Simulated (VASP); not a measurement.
# LiW3N3 in VASP: settings compared

The runs below take LiW3N3 through single point, relaxation of cell and atoms, with PBE, r2SCAN.

All numbers are computed with VASP 6.6.1; they aren't measurements. Logs are shortened: lines on timing, memory, paths and dates and some standing lists are left out, and cuts for length are marked.

## Step 1: The cell of the first run

Symmetry: Pm-3m, No. 221, cubic system. Conventional cell: a = 4.255 Å, b = 4.255 Å, c = 4.255 Å, α = 90.00°, β = 90.00°, γ = 90.00°. Li (site symmetry m-3m) has 6 N at 2.13 Å within 2.8 Å. W (site symmetry 4/mmm) has 4 N at 2.13 Å within 2.8 Å. N (site symmetry 4/mmm) has 2 Li at 2.13 Å and 4 W at 2.13 Å within 2.8 Å.

## Step 2: Single point, PBE (11.00 Å³/atom)

Contents of INCAR:

```
SYSTEM = LiW3N3
PREC = Accurate ; ENCUT = 520
EDIFF = 1E-6 ; ISMEAR = 0
SIGMA = 0.1 ; LREAL = .False.
LASPH = .True. ; NELM = 80
ALGO = Normal ; ISIF = 2
LWAVE = .False. ; LCHARG = .False.
GGA = PE ; NBANDS = 39
```

Contents of KPOINTS:

```
Automatic mesh
0
Gamma
  10 10 10
  0 0 0
```

Contents of POSCAR:

```
LiW3N3
1.0
    4.2546533345      0.0000000000      0.0000000000
    0.0000000000      4.2546533345      0.0000000000
    0.0000000000      0.0000000000      4.2546533345
Li W N
1 3 3
Direct
    0.0000000000      0.0000000000      0.0000000000
    0.0000000000      0.5000000000      0.5000000000
    0.5000000000      0.0000000000      0.5000000000
    0.5000000000      0.5000000000      0.0000000000
    0.5000000000      0.0000000000      0.0000000000
    0.0000000000      0.5000000000      0.0000000000
    0.0000000000      0.0000000000      0.5000000000
```

Potentials or basis: VASP PAW PBE potentials, release 64 (Li_sv, W_sv, N).

Run with:

```sh
> cat potpaw_PBE.64/Li_sv/POTCAR potpaw_PBE.64/W_sv/POTCAR potpaw_PBE.64/N/POTCAR > POTCAR
> mpirun -np 1 vasp_std > vasp.out
```

OUTCAR:

```text
SYSTEM = LiW3N3
   PREC = Accurate
   ENCUT = 520
   EDIFF = 1E-6
   ISMEAR = 0
   LREAL = .False.
   LASPH = .True.
   NELM = 80
   ISIF = 2
   GGA = PE

 ion  position               nearest neighbor table
   1  0.000  0.000  0.000-   5 2.13   6 2.13   7 2.13   7 2.13   6 2.13   5 2.13   2 3.01   3 3.01
                             2 3.01   2 3.01   4 3.01   3 3.01   2 3.01   3 3.01   4 3.01   4 3.01
   2  0.000  0.500  0.500-   6 2.13   7 2.13   6 2.13   7 2.13   3 3.01   1 3.01   4 3.01   4 3.01
                             1 3.01   3 3.01   1 3.01   1 3.01   3 3.01   4 3.01   4 3.01   3 3.01
   3  0.500  0.000  0.500-   5 2.13   7 2.13   5 2.13   7 2.13   2 3.01   1 3.01   4 3.01   4 3.01
                             2 3.01   4 3.01   4 3.01   1 3.01   2 3.01   1 3.01   1 3.01   2 3.01
   4  0.500  0.500  0.000-   5 2.13   6 2.13   5 2.13   6 2.13   2 3.01   2 3.01   3 3.01   1 3.01
                             3 3.01   3 3.01   3 3.01   1 3.01   2 3.01   1 3.01   2 3.01   1 3.01
   5  0.500  0.000  0.000-   1 2.13   3 2.13   4 2.13   3 2.13   4 2.13   1 2.13
   6  0.000  0.500  0.000-   1 2.13   2 2.13   4 2.13   2 2.13   1 2.13   4 2.13
   7  0.000  0.000  0.500-   1 2.13   2 2.13   3 2.13   1 2.13   2 2.13   3 2.13

  LATTYP: Found a simple cubic cell.
 ALAT       =     4.2546533345

  Lattice vectors:

 A1 = (   4.2546533345,   0.0000000000,   0.0000000000)
 A2 = (   0.0000000000,   4.2546533345,   0.0000000000)
 A3 = (   0.0000000000,   0.0000000000,   4.2546533345)

Analysis of symmetry for initial positions (statically):
=====================================================================
 Subroutine PRICEL returns:
 Original cell was already a primitive cell.

 Routine SETGRP: Setting up the symmetry group for a
 simple cubic supercell.

 Subroutine GETGRP returns: Found 48 space group operations
 (whereof 48 operations were pure point group operations)
 out of a pool of 48 trial point group operations.

The static configuration has the point symmetry O_h .

Analysis of symmetry for dynamics (positions and initial velocities):
=====================================================================
 Subroutine PRICEL returns:
 Original cell was already a primitive cell.

 Routine SETGRP: Setting up the symmetry group for a
 simple cubic supercell.

 Subroutine GETGRP returns: Found 48 space group operations
 (whereof 48 operations were pure point group operations)
 out of a pool of 48 trial point group operations.

The dynamic configuration has the point symmetry O_h .

 Subroutine INISYM returns: Found 48 space group operations
 (whereof 48 operations are pure point group operations),
 and found     1 'primitive' translations

----------------------------------------------------------------------------------------

                                     Primitive cell

  volume of cell :      77.0181

  direct lattice vectors                    reciprocal lattice vectors
     4.254653335  0.000000000  0.000000000     0.235036775  0.000000000  0.000000000
     0.000000000  4.254653335  0.000000000     0.000000000  0.235036775  0.000000000
     0.000000000  0.000000000  4.254653335     0.000000000  0.000000000  0.235036775

  length of vectors
     4.254653335  4.254653335  4.254653335     0.235036775  0.235036775  0.235036775

  position of ions in fractional coordinates (direct lattice)
     0.000000000  0.000000000  0.000000000
     0.000000000  0.500000000  0.500000000
     0.500000000  0.000000000  0.500000000
     0.500000000  0.500000000  0.000000000
     0.500000000  0.000000000  0.000000000
     0.000000000  0.500000000  0.000000000
     0.000000000  0.000000000  0.500000000

  ion indices of the primitive-cell ions
   primitive index   ion index
                 1           1
                 2           2
                 3           3
                 4           4
                 5           5
                 6           6
                 7           7

----------------------------------------------------------------------------------------

 KPOINTS: Automatic mesh

Automatic generation of k-mesh.
 Grid dimensions read from file:
 generate k-points for:   10   10   10

 Generating k-lattice:

  Cartesian coordinates                     Fractional coordinates (reciprocal lattice)
     0.023503678  0.000000000  0.000000000     0.100000000  0.000000000  0.000000000
     0.000000000  0.023503678  0.000000000     0.000000000  0.100000000  0.000000000
     0.000000000  0.000000000  0.023503678     0.000000000  0.000000000  0.100000000

  Length of vectors
     0.023503678  0.023503678  0.023503678

  Shift w.r.t. Gamma in fractional coordinates (k-lattice)
     0.000000000  0.000000000  0.000000000

 Subroutine IBZKPT returns following result:
 ===========================================

 Found     56 irreducible k-points:

 Following reciprocal coordinates:
            Coordinates               Weight
  0.000000  0.000000  0.000000      1.000000
  0.100000  0.000000  0.000000      6.000000
  0.200000  0.000000  0.000000      6.000000
  0.300000  0.000000  0.000000      6.000000
  0.400000  0.000000  0.000000      6.000000
  0.500000  0.000000  0.000000      3.000000
[... 16 lines left out ...]
  0.200000  0.100000  0.100000     24.000000
  0.300000  0.100000  0.100000     24.000000
 [... further k-points ...]
   k-points           NKPTS =     56   k-points in BZ     NKDIM =     56   number of bands    NBANDS=     39
   number of dos      NEDOS =    301   number of ions     NIONS =      7
   total plane-waves  NPLWV =  32768
   dimension x,y,z NGX =    32 NGY =   32 NGZ =   32
   dimension x,y,z NGXF=    64 NGYF=   64 NGZF=   64
   ions per type =               1   3   3
   NGX,Y,Z   is equivalent  to a cutoff of  12.50, 12.50, 12.50 a.u.
   NGXF,Y,Z  is equivalent  to a cutoff of  25.01, 25.01, 25.01 a.u.
 SYSTEM =  LiW3N3
   PREC   = accura    normal or accurate (medium, high low for compatibility)
   ISTART =      0    job   : 0-new  1-cont  2-samecut
   ICHARG =      2    charge: 1-file 2-atom 10-const
   ISPIN  =      1    spin polarized calculation?
   LNONCOLLINEAR =      F non collinear calculations
   LSORBIT =      F    spin-orbit coupling
   LASPH  =      T    aspherical Exc in radial PAW
   ENCUT  =  520.0 eV  38.22 Ry    6.18 a.u.   7.91  7.91  7.91*2*pi/ulx,y,z
   NELM   =     80;   NELMIN=  2; NELMDL= -5     # of ELM steps
   EDIFF  = 0.1E-05   stopping-criterion for ELM
   LREAL  =      F    real-space projection
   EDIFFG = 0.1E-04   stopping-criterion for IOM
   NSW    =      0    number of steps for IOM
   IBRION =     -1    ionic relax: 0-MD 1-quasi-New 2-CG
   NFREE  =      0    steps in history (QN), initial steepest desc. (CG)
   ISIF   =      2    stress and relaxation
   ISYM   =      2    0-nonsym 1-usesym 2-fastsym
   POTIM  = 0.5000    time-step for ionic-motion
   TEBEG  =    0.0;   TEEND  =   0.0 temperature during run
   PSTRESS=    0.0 pullay stress
   NELECT =      60.0000    total number of electrons
   NUPDOWN=      -1.0000    fix difference up-down
   EMIN   =  10.00;   EMAX   =-10.00  energy-range for DOS
   EFERMI =   0.00;   METHOD = LEGACY
   ISMEAR =     0;   SIGMA  =   0.10  broadening in eV -4-tet -1-fermi 0-gaus
   EFERMI_NEDOS =   21; number of points for ismear=-14 and -15
   IALGO  =     38    algorithm
   IMIX   =      4    mixing-type and parameters
     AMIX     =   0.40;   BMIX     =  1.00
     AMIX_MAG =   1.60;   BMIX_MAG =  1.00
  volume/ion in A,a.u.               =      11.00        74.25
  Fermi-wavevector in a.u.,A,eV,Ry     =   1.506356  2.846601 30.873110  2.269110
  Thomas-Fermi vector in A             =   2.617085
   LORBIT       =      0    0 simple, 1 ext, 2 COOP (PROOUT), +10 PAW based schemes
   GGA     = PE    functional components
   LHFCALC =     F    Hartree Fock is set to
   AEXX    =    0.0000 exact exchange contribution
   IVDW    =     0    specifies the selected vdW correction
   LEPSILON=     F    determine dielectric tensor
   LRPA    =     F    only Hartree local field effects (RPA)
 non-spin polarized calculation
 Gauss-broadening in eV      SIGMA  =   0.10
  energy-cutoff  :      520.00
  volume of cell :       77.02
 maximum number of plane-waves:      2103
 NGX is ok and might be reduce to    32
   NGX = 15   NGY = 15   NGZ = 15

 number of electron      59.9999969 magnetization

 Free energy of the ion-electron system (eV)
  ---------------------------------------------------
  ext. energy  EPLUGINS =         0.00000000
  ---------------------------------------------------
  free energy    TOTEN  =       -69.39806111 eV

  energy without entropy =      -69.39004933  energy(sigma->0) =      -69.39405522

 E-fermi :   9.7369     XC(G=0): -12.8194

 val. band max:        9.6353496524   @ k =   0.4000   0.4000   0.1000
 cond. band min:       9.7461949455   @ k =   0.5000   0.3000   0.2000
 fundamental gap:      0.1108452931
 Fermi energy:         9.7368574358

 k-point     1 :       0.0000    0.0000    0.0000
  band No.  band energies     occupation
      1     -65.3025      2.00000
      2     -65.2502      2.00000
      3     -65.2502      2.00000
      4     -36.0023      2.00000
      5     -29.7435      2.00000
      6     -29.7435      2.00000
[... 31 lines left out ...]
     38      13.2292      0.00000
     39      13.8379      0.00000

 k-point     2 :       0.1000    0.0000    0.0000
  band No.  band energies     occupation
      1     -65.3014      2.00000
      2     -65.2513      2.00000
      3     -65.2501      2.00000
      4     -36.0023      2.00000
      5     -29.7384      2.00000
      6     -29.7384      2.00000
[... 913 lines left out ...]
     38      13.0893      0.00000
     39      14.2150      0.00000

 k-point    24 :       0.3000    0.1000    0.1000
  band No.  band energies     occupation
      1     -65.2913      2.00000
      2     -65.2595      2.00000
      3     -65.2517      2.00000
      4     -36.0023      2.00000
      5     -29.7442      2.00000
      6     -29.7008      2.00000
[... 31 lines left out ...]
     38      13.0959      0.00000
     39      14.3089      0.00000

 [... further k-points ...]

------------------------ aborting loop because EDIFF is reached ----------------------------------------

  FORCE on cell =-STRESS in cart. coord.  units (eV):
  Direction    XX          YY          ZZ          XY          YZ          ZX
  --------------------------------------------------------------------------------------
  -------------------------------------------------------------------------------------
  Total       -7.7210929     -7.7210929     -7.7210929      0.0000000     -0.0000000      0.0000000
  in kB     -160.6189631   -160.6189631   -160.6189631      0.0000000     -0.0000000      0.0000000
  external PRESSURE =    -160.6189631 kB  Pullay stress =       0.0000000 kB

 VOLUME and BASIS-vectors are now :
 -----------------------------------------------------------------------------
  energy-cutoff  :      520.00
  volume of cell :       77.02
      direct lattice vectors                 reciprocal lattice vectors
     4.254653335  0.000000000  0.000000000     0.235036775  0.000000000  0.000000000
     0.000000000  4.254653335  0.000000000     0.000000000  0.235036775  0.000000000
     0.000000000  0.000000000  4.254653335     0.000000000  0.000000000  0.235036775

 POSITION                                       TOTAL-FORCE (eV/Angst)
 -----------------------------------------------------------------------------------
      0.00000      0.00000      0.00000         0.000000      0.000000      0.000000
      0.00000      2.12733      2.12733         0.000000      0.000000      0.000000
      2.12733      0.00000      2.12733         0.000000      0.000000      0.000000
      2.12733      2.12733      0.00000         0.000000      0.000000      0.000000
      2.12733      0.00000      0.00000         0.000000      0.000000      0.000000
      0.00000      2.12733      0.00000         0.000000      0.000000      0.000000
      0.00000      0.00000      2.12733         0.000000      0.000000      0.000000
 -----------------------------------------------------------------------------------
    total drift:                                0.000000     -0.000000     -0.000000

  FREE ENERGIE OF THE ION-ELECTRON SYSTEM (eV)
  ---------------------------------------------------
  free  energy   TOTEN  =       -69.3980611119 eV

  energy  without entropy=      -69.3900493264  energy(sigma->0) =      -69.39405522
```

Run time: 53 s. Hardware: 1 thread of Intel Xeon 6975P-C (Granite Rapids), shared host; peak memory 0.26 GiB.

What came out:

```
Free energy            : -69.3981 eV
Band gap on the k mesh : zero (bands 30 and 31 overlap by 2.78 eV)
```

Caveat: the cutoff is under 1.25 times the usual one of these potentials, so pressure, stress and relaxed cells hold a basis-set (Pulay) error; spin-orbit coupling is left out, which moves the levels of the heavy elements.

[end of part 1 of 3]

The gap in the log of VASP goes by the Fermi energy; the results here count the filled bands.